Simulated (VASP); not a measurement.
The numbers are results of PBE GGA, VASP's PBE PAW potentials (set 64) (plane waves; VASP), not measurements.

VASP ran on this input.

**KPOINTS**
```
Automatic mesh
0
Gamma
6 6 6
0 0 0
```

**INCAR**
```
! general
SYSTEM  = Sn
PREC    = Accurate
ENCUT   = 400   ! plane-wave cut-off (eV)
LREAL   = F   ! projection in real space or not
LASPH   = T   ! aspherical one-centre terms

! electronic loop
EDIFF   = 1E-6
NELM    = 100   ! most electronic steps
ALGO    = Normal   ! blocked Davidson
LMAXMIX = 4

! smearing
ISMEAR  = 0
SIGMA   = 0.05

! functional
GGA     = PE

! ions
ISIF    = 2

! output
LWAVE   = F
LCHARG  = F
```

File POSCAR:
```
Sn
1
    0.0000000000     3.2445000000     3.2445000000
    3.2445000000     0.0000000000     3.2445000000
    3.2445000000     3.2445000000     0.0000000000
Sn
2
Direct
  0.0000000000   0.0000000000   0.0000000000
  0.2500000000   0.2500000000   0.2500000000
```

POTCAR, in this order: Sn_d (PBE.64 set). Program: vasp_std.

Unless said otherwise, spin-orbit coupling is left out, though it shifts the bands of the heavy elements here.

What does the run give for the energy per atom (σ→0), pressure, band gap (on the k-mesh)?

| Quantity | Result |
|---|---|
| energy per atom (σ→0) | -3.804 eV/atom |
| band gap (on the k-mesh) | none (metal, semimetal or under 0.01 eV) |
| pressure | 3.28 GPa |

**OSZICAR**
```
...
DAV:   6    -0.762652042982E+01    0.43343E-01   -0.29833E-02   690   0.236E+00    0.192E+00
DAV:   7    -0.760558314050E+01    0.20937E-01   -0.53249E-02   624   0.257E+00    0.173E-01
DAV:   8    -0.760750761916E+01   -0.19245E-02   -0.56222E-03   612   0.945E-01    0.586E-02
DAV:   9    -0.760790841883E+01   -0.40080E-03   -0.58642E-04   676   0.171E-01    0.167E-02
DAV:  10    -0.760792167642E+01   -0.13258E-04   -0.36704E-05   656   0.553E-02    0.575E-03
DAV:  11    -0.760792594221E+01   -0.42658E-05   -0.80393E-06   472   0.223E-02    0.161E-03
DAV:  12    -0.760792591733E+01    0.24882E-07   -0.37341E-07   386   0.894E-03
   1 F= -.76079259E+01 E0= -.76076584E+01  d E =-.535108E-03
```

The compound is Sn in the diamond structure, grey tin, stable below 13 °C. The cell was not relaxed at this level.
